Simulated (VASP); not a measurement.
# MgIBr in VASP: notebook

The runs below take MgIBr through single point, relaxation of the atoms, with PBE+D3(BJ).

Everything below comes from runs of VASP 6.6.1. Logs are shortened: lines on timing, memory, paths and dates and some standing lists are left out, and cuts for length are marked.

## (1) Starting point

The cell holds a slab with vacuum, 3 atoms: a = 3.992 Å, b = 3.992 Å, c = 32.000 Å, α = 90.00°, β = 90.00°, γ = 120.00°.

The cell was built by a generator and needn't be a form met in nature.

## (2) Single point, PBE+D3(BJ)

File INCAR:

```
SYSTEM = MgIBr
PREC = Accurate
ENCUT = 520
EDIFF = 1E-7
ISMEAR = 0
SIGMA = 0.02
LREAL = .FALSE.
LASPH = .TRUE.
NELM = 80
ALGO = Fast
ISIF = 2
LWAVE = .FALSE.
LCHARG = .FALSE.
LDIPOL = .TRUE.
IDIPOL = 3
DIPOL = 0.5 0.5 0.500
GGA = PE
IVDW = 12
NBANDS = 15
```

File KPOINTS:

```
regular mesh
0
G
  9 9 1
  0 0 0
```

File POSCAR:

```
MgIBr
1.0
    3.9924175188      0.0000000000      0.0000000000
   -1.9962087594      3.4575349938      0.0000000000
    0.0000000000      0.0000000000     32.0000000000
Mg Br I
1 1 1
Direct
    0.0000000000      0.0000000000      0.5029854079
    0.3333333333      0.6666666667      0.5483204175
    0.6666666667      0.3333333333      0.4486941746
```

Potentials or basis: VASP PAW PBE potentials, release 64 (Mg, Br, I).

The run is started by

```
> cat potpaw_PBE.64/Mg/POTCAR potpaw_PBE.64/Br/POTCAR potpaw_PBE.64/I/POTCAR > POTCAR
> mpirun -np 1 vasp_std > vasp.out
```

OUTCAR:

```text
SYSTEM = MgIBr
   PREC = Accurate
   ENCUT = 520
   EDIFF = 1E-7
   ISMEAR = 0
   LREAL = .FALSE.
   LASPH = .TRUE.
   NELM = 80
   ISIF = 2
   GGA = PE
   IVDW = 12
 IVDW          = 12

 ion  position               nearest neighbor table
   1  0.000  0.000  0.503-   2 2.72   2 2.72   2 2.72   3 2.89   3 2.89   3 2.89
   2  0.333  0.667  0.548-   1 2.72   1 2.72   1 2.72
   3  0.667  0.333  0.449-   1 2.89   1 2.89   1 2.89

  LATTYP: Found a hexagonal cell.
 ALAT       =     3.9924175188
 C/A-ratio  =     8.0151937640

  Lattice vectors:

 A1 = (   3.9924175188,   0.0000000000,   0.0000000000)
 A2 = (  -1.9962087594,   3.4575349938,   0.0000000000)
 A3 = (   0.0000000000,   0.0000000000,  32.0000000000)

Analysis of symmetry for initial positions (statically):
=====================================================================
 Subroutine PRICEL returns:
 Original cell was already a primitive cell.

 Routine SETGRP: Setting up the symmetry group for a
 hexagonal supercell.

 Subroutine GETGRP returns: Found  6 space group operations
 (whereof  6 operations were pure point group operations)
 out of a pool of 24 trial point group operations.

The static configuration has the point symmetry C_3v.

Analysis of symmetry for dynamics (positions and initial velocities):
=====================================================================
 Subroutine PRICEL returns:
 Original cell was already a primitive cell.

 Routine SETGRP: Setting up the symmetry group for a
 hexagonal supercell.

 Subroutine GETGRP returns: Found  6 space group operations
 (whereof  6 operations were pure point group operations)
 out of a pool of 24 trial point group operations.

The dynamic configuration has the point symmetry C_3v.

 Subroutine INISYM returns: Found  6 space group operations
 (whereof  6 operations are pure point group operations),
 and found     1 'primitive' translations

----------------------------------------------------------------------------------------

                                     Primitive cell

  volume of cell :     441.7255

  direct lattice vectors                    reciprocal lattice vectors
     3.992417519  0.000000000  0.000000000     0.250474805  0.144611696  0.000000000
    -1.996208759  3.457534994  0.000000000     0.000000000  0.289223392  0.000000000
     0.000000000  0.000000000 32.000000000     0.000000000  0.000000000  0.031250000

  length of vectors
     3.992417519  3.992417519 32.000000000     0.289223392  0.289223392  0.031250000

  position of ions in fractional coordinates (direct lattice)
     0.000000000  0.000000000  0.502985408
     0.333333333  0.666666667  0.548320418
     0.666666667  0.333333333  0.448694175

  ion indices of the primitive-cell ions
   primitive index   ion index
                 1           1
                 2           2
                 3           3

----------------------------------------------------------------------------------------

 KPOINTS: regular mesh

Automatic generation of k-mesh.
 Grid dimensions read from file:
 generate k-points for:    9    9    1

 Generating k-lattice:

  Cartesian coordinates                     Fractional coordinates (reciprocal lattice)
     0.027830534  0.016067966  0.000000000     0.111111111  0.000000000  0.000000000
     0.000000000  0.032135932  0.000000000     0.000000000  0.111111111  0.000000000
     0.000000000  0.000000000  0.031250000     0.000000000  0.000000000  1.000000000

  Length of vectors
     0.032135932  0.032135932  0.031250000

  Shift w.r.t. Gamma in fractional coordinates (k-lattice)
     0.000000000  0.000000000  0.000000000

 Subroutine IBZKPT returns following result:
 ===========================================

 Found     12 irreducible k-points:

 Following reciprocal coordinates:
            Coordinates               Weight
  0.000000  0.000000  0.000000      1.000000
  0.111111  0.000000  0.000000      6.000000
  0.222222  0.000000  0.000000      6.000000
  0.333333  0.000000  0.000000      6.000000
  0.444444  0.000000  0.000000      6.000000
  0.111111  0.111111  0.000000      6.000000
  0.222222  0.111111  0.000000     12.000000
  0.333333  0.111111  0.000000     12.000000
  0.444444  0.111111  0.000000      6.000000
  0.222222  0.222222  0.000000      6.000000
  0.333333  0.222222  0.000000     12.000000
  0.333333  0.333333  0.000000      2.000000
   k-points           NKPTS =     12   k-points in BZ     NKDIM =     12   number of bands    NBANDS=     15
   number of dos      NEDOS =    301   number of ions     NIONS =      3
   total plane-waves  NPLWV = 216000
   dimension x,y,z NGX =    30 NGY =   30 NGZ =  240
   dimension x,y,z NGXF=    60 NGYF=   60 NGZF=  480
   ions per type =               1   1   1
   NGX,Y,Z   is equivalent  to a cutoff of  12.49, 12.49, 12.47 a.u.
   NGXF,Y,Z  is equivalent  to a cutoff of  24.98, 24.98, 24.94 a.u.
 SYSTEM =  MgIBr
   PREC   = accura    normal or accurate (medium, high low for compatibility)
   ISTART =      0    job   : 0-new  1-cont  2-samecut
   ICHARG =      2    charge: 1-file 2-atom 10-const
   ISPIN  =      1    spin polarized calculation?
   LNONCOLLINEAR =      F non collinear calculations
   LSORBIT =      F    spin-orbit coupling
   LASPH  =      T    aspherical Exc in radial PAW
   ENCUT  =  520.0 eV  38.22 Ry    6.18 a.u.   7.42  7.42 59.50*2*pi/ulx,y,z
   NELM   =     80;   NELMIN=  2; NELMDL= -5     # of ELM steps
   EDIFF  = 0.1E-06   stopping-criterion for ELM
   LREAL  =      F    real-space projection
   EDIFFG = 0.1E-05   stopping-criterion for IOM
   NSW    =      0    number of steps for IOM
   IBRION =     -1    ionic relax: 0-MD 1-quasi-New 2-CG
   NFREE  =      0    steps in history (QN), initial steepest desc. (CG)
   ISIF   =      2    stress and relaxation
   ISYM   =      2    0-nonsym 1-usesym 2-fastsym
   POTIM  = 0.5000    time-step for ionic-motion
   TEBEG  =    0.0;   TEEND  =   0.0 temperature during run
   PSTRESS=    0.0 pullay stress
   NELECT =      16.0000    total number of electrons
   NUPDOWN=      -1.0000    fix difference up-down
   EMIN   =  10.00;   EMAX   =-10.00  energy-range for DOS
   EFERMI =   0.00;   METHOD = LEGACY
   ISMEAR =     0;   SIGMA  =   0.02  broadening in eV -4-tet -1-fermi 0-gaus
   EFERMI_NEDOS =   21; number of points for ismear=-14 and -15
   IALGO  =     68    algorithm
   IMIX   =      4    mixing-type and parameters
     AMIX     =   0.40;   BMIX     =  1.00
     AMIX_MAG =   1.60;   BMIX_MAG =  1.00
  volume/ion in A,a.u.               =     147.24       993.64
  Fermi-wavevector in a.u.,A,eV,Ry     =   0.541665  1.023598  3.991960  0.293401
  Thomas-Fermi vector in A             =   1.569348
   LORBIT       =      0    0 simple, 1 ext, 2 COOP (PROOUT), +10 PAW based schemes
   GGA     = PE    functional components
   LHFCALC =     F    Hartree Fock is set to
   AEXX    =    0.0000 exact exchange contribution
   IVDW    =    12    specifies the selected vdW correction
   LEPSILON=     F    determine dielectric tensor
   LRPA    =     F    only Hartree local field effects (RPA)
 non-spin polarized calculation
 RMM-DIIS sequential band-by-band and
 Gauss-broadening in eV      SIGMA  =   0.02
  energy-cutoff  :      520.00
  volume of cell :      441.73
 maximum number of plane-waves:     11981
 NGX is ok and might be reduce to    30
   NGX = 15   NGY = 15   NGZ =119

 dipolmoment           0.000000      0.000000     -0.000162 electrons x Angstroem

 number of electron      16.0000001 magnetization

 dipolmoment           0.000000      0.000000      0.004078 electrons x Angstroem

 Free energy of the ion-electron system (eV)
  ---------------------------------------------------
  ext. energy  EPLUGINS =         0.00000000
  ---------------------------------------------------
  free energy    TOTEN  =        -8.45075702 eV

  energy without entropy =       -8.45075702  energy(sigma->0) =       -8.45075702

 E-fermi :  -4.3803     XC(G=0):  -1.9922

 val. band max:       -4.4824572418   @ k =   0.0000   0.0000   0.0000
 cond. band min:      -0.9308382154   @ k =   0.0000   0.0000   0.0000
 fundamental gap:      3.5516190264
 Fermi energy:        -4.3803036408

 k-point     1 :       0.0000    0.0000    0.0000
  band No.  band energies     occupation
      1     -18.9075      2.00000
      2     -16.4176      2.00000
      3      -8.1158      2.00000
      4      -6.0797      2.00000
      5      -6.0797      2.00000
      6      -5.7844      2.00000
      7      -4.4825      2.00000
      8      -4.4825      2.00000
      9      -0.9308      0.00000
     10       0.5405      0.00000
     11       1.2864      0.00000
     12       1.4587      0.00000
     13       1.7540      0.00000
     14       2.0029      0.00000
     15       2.4419      0.00000

 k-point     2 :       0.1111    0.0000    0.0000
  band No.  band energies     occupation
      1     -18.8725      2.00000
      2     -16.3551      2.00000
      3      -8.0638      2.00000
      4      -6.4538      2.00000
      5      -6.1535      2.00000
      6      -5.7157      2.00000
      7      -5.0154      2.00000
      8      -4.5843      2.00000
      9      -0.5256      0.00000
     10       0.9873      0.00000
     11       1.4045      0.00000
     12       1.5196      0.00000
     13       1.8772      0.00000
     14       2.1370      0.00000
     15       2.3072      0.00000
[... 149 lines left out ...]
      3      -8.3581      2.00000
      4      -7.7199      2.00000
      5      -7.3367      2.00000
      6      -6.6745      2.00000
      7      -5.9522      2.00000
      8      -5.6008      2.00000
      9       0.0332      0.00000
     10       1.7777      0.00000
     11       2.1449      0.00000
     12       2.7136      0.00000
     13       3.1995      0.00000
     14       3.7203      0.00000
     15       4.2215      0.00000

 k-point    12 :       0.3333    0.3333    0.0000
  band No.  band energies     occupation
      1     -18.5505      2.00000
      2     -15.7160      2.00000
      3      -8.2358      2.00000
      4      -7.7548      2.00000
      5      -7.4683      2.00000
      6      -6.9535      2.00000
      7      -6.0256      2.00000
      8      -5.6191      2.00000
      9       0.1081      0.00000
     10       1.7532      0.00000
     11       2.2938      0.00000
     12       3.3619      0.00000
     13       3.8484      0.00000
     14       4.0377      0.00000
     15       4.2693      0.00000

------------------------ aborting loop because EDIFF is reached ----------------------------------------

 vacuum level on the upper side and lower side of the slab       (xc-potential included)         0.019        -0.034

 Edisp (eV)   -0.64368

 E8    (eV) :    -0.2951

  FORCE on cell =-STRESS in cart. coord.  units (eV):
  Direction    XX          YY          ZZ          XY          YZ          ZX
  --------------------------------------------------------------------------------------
  -------------------------------------------------------------------------------------
  Total      -0.05648    -0.05648    -0.03811     0.00000     0.00000    -0.00000
  in kB      -0.20485    -0.20485    -0.13824     0.00000     0.00000    -0.00000
  external pressure =       -0.18 kB  Pullay stress =        0.00 kB

 VOLUME and BASIS-vectors are now :
 -----------------------------------------------------------------------------
  energy-cutoff  :      520.00
  volume of cell :      441.73
      direct lattice vectors                 reciprocal lattice vectors
     3.992417519  0.000000000  0.000000000     0.250474805  0.144611696  0.000000000
    -1.996208759  3.457534994  0.000000000     0.000000000  0.289223392  0.000000000
     0.000000000  0.000000000 32.000000000     0.000000000  0.000000000  0.031250000

 POSITION                                       TOTAL-FORCE (eV/Angst)
 -----------------------------------------------------------------------------------
      0.00000      0.00000     16.09553        -0.000000      0.000000      0.000954
     -0.00000      2.30502     17.54625         0.000000     -0.000000     -0.011200
      1.99621      1.15251     14.35821        -0.000000      0.000000      0.010246
 -----------------------------------------------------------------------------------
    total drift:                                0.000000     -0.000000      0.000313

  FREE ENERGIE OF THE ION-ELECTRON SYSTEM (eV)
  ---------------------------------------------------
  free  energy   TOTEN  =        -9.0944378170 eV

  energy  without entropy=       -9.0944378170  energy(sigma->0) =       -9.09443782

 vacuum level on the upper side and lower side of the slab         1.683         1.630
```

Run time: 2.5 min. Hardware: 1 thread of Intel Xeon 6975P-C (Granite Rapids), shared host; peak memory 0.57 GiB.

Results:

| Item | Value |
| --- | --- |
| Free energy | -9.0944 eV |
| Largest force | 0.011 eV/Å |
| Band gap on the k mesh | 3.55 eV, direct |
| Dispersion energy per atom | -0.215 eV |

Forces on the atoms (eV/Å):
```
Mg   0.000  0.000  0.001
Br   0.000  0.000 -0.011
I    0.000  0.000  0.010
```

Caveat: spin-orbit coupling is left out, which moves the levels of the heavy elements.

[end of part 1 of 2]
